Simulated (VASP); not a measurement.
# LaTl (Pm-3m) in VASP: notebook

The runs below take LaTl through single point, with PBEsol.

Everything below comes from runs of VASP 6.6.1. Logs are shortened: lines on timing, memory, paths and dates and some standing lists are left out, and cuts for length are marked.

**1. The cell of the first run**

It takes space group Pm-3m (No. 221, cubic). Conventional cell: a = 3.949 Å, b = 3.949 Å, c = 3.949 Å, α = 90.00°, β = 90.00°, γ = 90.00°. Within 4.5 Å of La (site symmetry m-3m) lie 8 Tl at 3.42 Å and 6 La at 3.95 Å. Within 4.5 Å of Tl (site symmetry m-3m) lie 8 La at 3.42 Å and 6 Tl at 3.95 Å.

**2. Single point, PBEsol**

File INCAR:

```
SYSTEM = LaTl
PREC = Accurate ; ENCUT = 500
EDIFF = 1E-6 ; ISMEAR = 0
SIGMA = 0.1 ; LREAL = .False.
LASPH = .True. ; NELM = 200
ALGO = Normal ; ISIF = 2
LWAVE = .False. ; LCHARG = .False.
GGA = PS ; NBANDS = 19
GGA_COMPAT = .False. ; LMAXMIX = 6
```

File KPOINTS:

```
Automatic mesh
0
Gamma
  4 4 4
  0 0 0
```

File POSCAR:

```
LaTl
1.0
    3.9490745700      0.0000000000      0.0000000000
    0.0000000000      3.9490745700      0.0000000000
    0.0000000000      0.0000000000      3.9490745700
La Tl
1 1
Direct
    0.0000000000      0.0000000000      0.0000000000
    0.5000000000      0.5000000000      0.5000000000
```

Potentials or basis: VASP PAW PBE potentials, release 64 (La, Tl_d).

The run is started by

```console
cat potpaw_PBE.64/La/POTCAR potpaw_PBE.64/Tl_d/POTCAR > POTCAR
mpirun -np 1 vasp_std > vasp.out
```

OUTCAR:

```text
SYSTEM = LaTl
   PREC = Accurate
   ENCUT = 500
   EDIFF = 1E-6
   ISMEAR = 0
   LREAL = .False.
   LASPH = .True.
   NELM = 200
   ISIF = 2
   GGA = PS

 ion  position               nearest neighbor table
   1  0.000  0.000  0.000-   2 3.42   2 3.42   2 3.42   2 3.42   2 3.42   2 3.42   2 3.42   2 3.42

   2  0.500  0.500  0.500-   1 3.42   1 3.42   1 3.42   1 3.42   1 3.42   1 3.42   1 3.42   1 3.42

  LATTYP: Found a simple cubic cell.
 ALAT       =     3.9490745700

  Lattice vectors:

 A1 = (   3.9490745700,   0.0000000000,   0.0000000000)
 A2 = (   0.0000000000,   3.9490745700,   0.0000000000)
 A3 = (   0.0000000000,   0.0000000000,   3.9490745700)

Analysis of symmetry for initial positions (statically):
=====================================================================
 Subroutine PRICEL returns:
 Original cell was already a primitive cell.

 Routine SETGRP: Setting up the symmetry group for a
 simple cubic supercell.

 Subroutine GETGRP returns: Found 48 space group operations
 (whereof 48 operations were pure point group operations)
 out of a pool of 48 trial point group operations.

The static configuration has the point symmetry O_h .

Analysis of symmetry for dynamics (positions and initial velocities):
=====================================================================
 Subroutine PRICEL returns:
 Original cell was already a primitive cell.

 Routine SETGRP: Setting up the symmetry group for a
 simple cubic supercell.

 Subroutine GETGRP returns: Found 48 space group operations
 (whereof 48 operations were pure point group operations)
 out of a pool of 48 trial point group operations.

The dynamic configuration has the point symmetry O_h .

 Subroutine INISYM returns: Found 48 space group operations
 (whereof 48 operations are pure point group operations),
 and found     1 'primitive' translations

----------------------------------------------------------------------------------------

                                     Primitive cell

  volume of cell :      61.5866

  direct lattice vectors                    reciprocal lattice vectors
     3.949074570  0.000000000  0.000000000     0.253223884  0.000000000  0.000000000
     0.000000000  3.949074570  0.000000000     0.000000000  0.253223884  0.000000000
     0.000000000  0.000000000  3.949074570     0.000000000  0.000000000  0.253223884

  length of vectors
     3.949074570  3.949074570  3.949074570     0.253223884  0.253223884  0.253223884

  position of ions in fractional coordinates (direct lattice)
     0.000000000  0.000000000  0.000000000
     0.500000000  0.500000000  0.500000000

  ion indices of the primitive-cell ions
   primitive index   ion index
                 1           1
                 2           2

----------------------------------------------------------------------------------------

 KPOINTS: Automatic mesh

Automatic generation of k-mesh.
 Grid dimensions read from file:
 generate k-points for:    4    4    4

 Generating k-lattice:

  Cartesian coordinates                     Fractional coordinates (reciprocal lattice)
     0.063305971  0.000000000  0.000000000     0.250000000  0.000000000  0.000000000
     0.000000000  0.063305971  0.000000000     0.000000000  0.250000000  0.000000000
     0.000000000  0.000000000  0.063305971     0.000000000  0.000000000  0.250000000

  Length of vectors
     0.063305971  0.063305971  0.063305971

  Shift w.r.t. Gamma in fractional coordinates (k-lattice)
     0.000000000  0.000000000  0.000000000

 Subroutine IBZKPT returns following result:
 ===========================================

 Found     10 irreducible k-points:

 Following reciprocal coordinates:
            Coordinates               Weight
  0.000000  0.000000  0.000000      1.000000
  0.250000  0.000000  0.000000      6.000000
  0.500000  0.000000  0.000000      3.000000
  0.250000  0.250000  0.000000     12.000000
  0.500000  0.250000  0.000000     12.000000
  0.500000  0.500000  0.000000      3.000000
  0.250000  0.250000  0.250000      8.000000
  0.500000  0.250000  0.250000     12.000000
  0.500000  0.500000  0.250000      6.000000
  0.500000  0.500000  0.500000      1.000000
   k-points           NKPTS =     10   k-points in BZ     NKDIM =     10   number of bands    NBANDS=     19
   number of dos      NEDOS =    301   number of ions     NIONS =      2
   total plane-waves  NPLWV =  27000
   dimension x,y,z NGX =    30 NGY =   30 NGZ =   30
   dimension x,y,z NGXF=    60 NGYF=   60 NGZF=   60
   ions per type =               1   1
   NGX,Y,Z   is equivalent  to a cutoff of  12.63, 12.63, 12.63 a.u.
   NGXF,Y,Z  is equivalent  to a cutoff of  25.26, 25.26, 25.26 a.u.
 SYSTEM =  LaTl
   PREC   = accura    normal or accurate (medium, high low for compatibility)
   ISTART =      0    job   : 0-new  1-cont  2-samecut
   ICHARG =      2    charge: 1-file 2-atom 10-const
   ISPIN  =      1    spin polarized calculation?
   LNONCOLLINEAR =      F non collinear calculations
   LSORBIT =      F    spin-orbit coupling
   LASPH  =      T    aspherical Exc in radial PAW
   ENCUT  =  500.0 eV  36.75 Ry    6.06 a.u.   7.20  7.20  7.20*2*pi/ulx,y,z
   NELM   =    200;   NELMIN=  2; NELMDL= -5     # of ELM steps
   EDIFF  = 0.1E-05   stopping-criterion for ELM
   LREAL  =      F    real-space projection
   EDIFFG = 0.1E-04   stopping-criterion for IOM
   NSW    =      0    number of steps for IOM
   IBRION =     -1    ionic relax: 0-MD 1-quasi-New 2-CG
   NFREE  =      0    steps in history (QN), initial steepest desc. (CG)
   ISIF   =      2    stress and relaxation
   ISYM   =      2    0-nonsym 1-usesym 2-fastsym
   POTIM  = 0.5000    time-step for ionic-motion
   TEBEG  =    0.0;   TEEND  =   0.0 temperature during run
   PSTRESS=    0.0 pullay stress
   NELECT =      24.0000    total number of electrons
   NUPDOWN=      -1.0000    fix difference up-down
   EMIN   =  10.00;   EMAX   =-10.00  energy-range for DOS
   EFERMI =   0.00;   METHOD = LEGACY
   ISMEAR =     0;   SIGMA  =   0.10  broadening in eV -4-tet -1-fermi 0-gaus
   EFERMI_NEDOS =   21; number of points for ismear=-14 and -15
   IALGO  =     38    algorithm
   IMIX   =      4    mixing-type and parameters
     AMIX     =   0.40;   BMIX     =  1.00
     AMIX_MAG =   1.60;   BMIX_MAG =  1.00
  volume/ion in A,a.u.               =      30.79       207.80
  Fermi-wavevector in a.u.,A,eV,Ry     =   1.195776  2.259689 19.454709  1.429881
  Thomas-Fermi vector in A             =   2.331733
   LORBIT       =      0    0 simple, 1 ext, 2 COOP (PROOUT), +10 PAW based schemes
   GGA     = PS    functional components
   LHFCALC =     F    Hartree Fock is set to
   AEXX    =    0.0000 exact exchange contribution
   IVDW    =     0    specifies the selected vdW correction
   LEPSILON=     F    determine dielectric tensor
   LRPA    =     F    only Hartree local field effects (RPA)
 non-spin polarized calculation
 Gauss-broadening in eV      SIGMA  =   0.10
  energy-cutoff  :      500.00
  volume of cell :       61.59
 maximum number of plane-waves:      1596
 NGX is ok and might be reduce to    30
   NGX = 15   NGY = 15   NGZ = 15

 number of electron      24.0000000 magnetization

 Free energy of the ion-electron system (eV)
  ---------------------------------------------------
  ext. energy  EPLUGINS =         0.00000000
  ---------------------------------------------------
  free energy    TOTEN  =        -8.83253872 eV

  energy without entropy =       -8.80999501  energy(sigma->0) =       -8.82126686

 E-fermi :   7.7670     XC(G=0): -10.2772

 val. band max:        7.6581325628   @ k =   0.5000   0.5000   0.2500
 cond. band min:       7.7731179249   @ k =   0.5000   0.0000   0.0000
 fundamental gap:      0.1149853622
 Fermi energy:         7.7669733502

 k-point     1 :       0.0000    0.0000    0.0000
  band No.  band energies     occupation
      1     -25.1257      2.00000
      2      -8.6152      2.00000
      3      -8.6152      2.00000
      4      -8.6152      2.00000
      5      -3.4997      2.00000
      6      -3.4997      2.00000
[... 11 lines left out ...]
     18       9.6001      0.00000
     19       9.7933      0.00000

 k-point     2 :       0.2500    0.0000    0.0000
  band No.  band energies     occupation
      1     -25.1066      2.00000
      2      -8.9207      2.00000
      3      -8.6018      2.00000
      4      -8.6018      2.00000
      5      -3.4857      2.00000
      6      -3.3870      2.00000
[... 11 lines left out ...]
     18       9.6401      0.00000
     19       9.7895      0.00000

 k-point     3 :       0.5000    0.0000    0.0000
  band No.  band energies     occupation
      1     -25.0872      2.00000
      2      -9.2003      2.00000
      3      -8.5885      2.00000
      4      -8.5885      2.00000
      5      -3.4717      2.00000
      6      -3.3467      2.00000
[... 11 lines left out ...]
     18       9.6867      0.00000
     19       9.7863      0.00000

 k-point     4 :       0.2500    0.2500    0.0000
  band No.  band energies     occupation
      1     -25.0882      2.00000
      2      -8.9050      2.00000
      3      -8.8482      2.00000
      4      -8.5764      2.00000
      5      -3.4376      2.00000
      6      -3.3967      2.00000
[... 11 lines left out ...]
     18       9.7214      0.00000
     19       9.7901      0.00000

 k-point     5 :       0.5000    0.2500    0.0000
  band No.  band energies     occupation
      1     -25.0696      2.00000
      2      -9.1325      2.00000
      3      -8.8324      2.00000
      4      -8.5507      2.00000
      5      -3.4250      2.00000
      6      -3.4216      2.00000
[... 11 lines left out ...]
     18       9.7786      0.00000
     19       9.8903      0.00000

 k-point     6 :       0.5000    0.5000    0.0000
  band No.  band energies     occupation
      1     -25.0519      2.00000
      2      -9.0626      2.00000
      3      -9.0626      2.00000
      4      -8.5120      2.00000
      5      -3.4980      2.00000
      6      -3.4346      2.00000
[... 11 lines left out ...]
     18       9.9256      0.00000
     19       9.9297      0.00000

 k-point     7 :       0.2500    0.2500    0.2500
  band No.  band energies     occupation
      1     -25.0701      2.00000
      2      -8.8622      2.00000
      3      -8.8320      2.00000
      4      -8.8320      2.00000
      5      -3.4201      2.00000
      6      -3.3783      2.00000
[... 11 lines left out ...]
     18       9.8005      0.00000
     19       9.8005      0.00000

 k-point     8 :       0.5000    0.2500    0.2500
  band No.  band energies     occupation
      1     -25.0519      2.00000
      2      -9.0900      2.00000
      3      -8.8159      2.00000
      4      -8.7982      2.00000
      5      -3.4586      2.00000
      6      -3.3944      2.00000
[... 11 lines left out ...]
     18       9.8002      0.00000
     19       9.8826      0.00000

 k-point     9 :       0.5000    0.5000    0.2500
  band No.  band energies     occupation
      1     -25.0341      2.00000
      2      -9.0470      2.00000
      3      -9.0470      2.00000
      4      -8.7816      2.00000
      5      -3.4125      2.00000
      6      -3.3896      2.00000
[... 11 lines left out ...]
     18       9.8345      0.00000
     19       9.8696      0.00000

 k-point    10 :       0.5000    0.5000    0.5000
  band No.  band energies     occupation
      1     -25.0162      2.00000
      2      -9.0314      2.00000
      3      -9.0314      2.00000
      4      -9.0314      2.00000
      5      -3.3409      2.00000
      6      -3.3409      2.00000
[... 11 lines left out ...]
     18       9.8491      0.00000
     19       9.8491      0.00000

------------------------ aborting loop because EDIFF is reached ----------------------------------------

  FORCE on cell =-STRESS in cart. coord.  units (eV):
  Direction    XX          YY          ZZ          XY          YZ          ZX
  --------------------------------------------------------------------------------------
  -------------------------------------------------------------------------------------
  Total       -0.3728040     -0.3728040     -0.3728040      0.0000000     -0.0000000      0.0000000
  in kB       -9.6985123     -9.6985123     -9.6985123      0.0000000     -0.0000000      0.0000000
  external PRESSURE =      -9.6985123 kB  Pullay stress =       0.0000000 kB

 VOLUME and BASIS-vectors are now :
 -----------------------------------------------------------------------------
  energy-cutoff  :      500.00
  volume of cell :       61.59
      direct lattice vectors                 reciprocal lattice vectors
     3.949074570  0.000000000  0.000000000     0.253223884  0.000000000  0.000000000
     0.000000000  3.949074570  0.000000000     0.000000000  0.253223884  0.000000000
     0.000000000  0.000000000  3.949074570     0.000000000  0.000000000  0.253223884

 POSITION                                       TOTAL-FORCE (eV/Angst)
 -----------------------------------------------------------------------------------
      0.00000      0.00000      0.00000         0.000000      0.000000      0.000000
      1.97454      1.97454      1.97454         0.000000      0.000000      0.000000
 -----------------------------------------------------------------------------------
    total drift:                                0.000000      0.000000      0.000000

  FREE ENERGIE OF THE ION-ELECTRON SYSTEM (eV)
  ---------------------------------------------------
  free  energy   TOTEN  =        -8.8325387186 eV

  energy  without entropy=       -8.8099950078  energy(sigma->0) =       -8.82126686
```

Wall time 39 s (1 thread of Intel Xeon 8259CL, shared host); peak memory 0.15 GiB.

What came out:

- Free energy: -8.8325 eV
- Pressure: -1.0 GPa
- Band gap on the k mesh: zero (bands 12 and 13 overlap by 2.37 eV)

Caveat: the k points lie up to 0.40 Å⁻¹ apart, too coarse for converged energies and pressures of a metal; the PAW data sets were made with another functional, which shifts forces and pressure a little; spin-orbit coupling is left out, which moves the levels of the heavy elements.

**3. Single point, PBEsol**

This run uses another cell than the first one, of 30.06 Å³/atom.

File INCAR:

```
PREC = Accurate
ENCUT = 500
EDIFF = 1E-6
ISMEAR = 0
SIGMA = 0.05
LREAL = F
LASPH = T
NELM = 200
ALGO = Normal
ISIF = 2
LWAVE = F
LCHARG = T
GGA = PS
LELF = T
LVHAR = T
NBANDS = 19
GGA_COMPAT = F
LMAXMIX = 6
```

File KPOINTS:

```
regular mesh
0
Gamma
  8 8 8
```

File POSCAR:

```
LaTl
1.0
    3.9175484813      0.0000000000      0.0000000000
    0.0000000000      3.9175484813      0.0000000000
    0.0000000000      0.0000000000      3.9175484813
La Tl
1 1
Direct
    0.0000000000      0.0000000000      0.0000000000
    0.5000000000      0.5000000000      0.5000000000
```

Potentials or basis: VASP PAW PBE potentials, release 64 (La, Tl_d).

The run is started by

```console
cat potpaw_PBE.64/La/POTCAR potpaw_PBE.64/Tl_d/POTCAR > POTCAR
mpirun -np 1 vasp_std > vasp.out
```

It took 90 s on 1 thread of Intel Xeon 8259CL, shared host; peak memory 0.18 GiB.

It converged, with:

```yaml
Free_energy: -8.9037 eV
Pressure: -0.1 GPa
Band_gap_on_the_k_mesh: zero (bands 12 and 13 overlap by 2.62 eV)
```

Levels at points of the mesh, in eV from the Fermi level:
```csv
k point,band 10,band 11,band 12,band 13,band 14,band 15
"(0.00, 0.00, 0.00)",-8.04,-0.27,-0.27,1.53,1.53,1.53
"(0.50, 0.00, 0.00)",-6.04,-3.14,-0.04,0.57,0.57,1.65
"(0.50, 0.50, 0.00)",-6.33,-0.40,-0.40,0.26,1.57,1.78
"(0.50, 0.50, 0.50)",-4.69,-2.47,-2.47,-2.47,1.85,1.85
```

Caveat: the PAW data sets were made with another functional, which shifts forces and pressure a little; spin-orbit coupling is left out, which moves the levels of the heavy elements.

The gap in the log of VASP goes by the Fermi energy; the results here count the filled bands.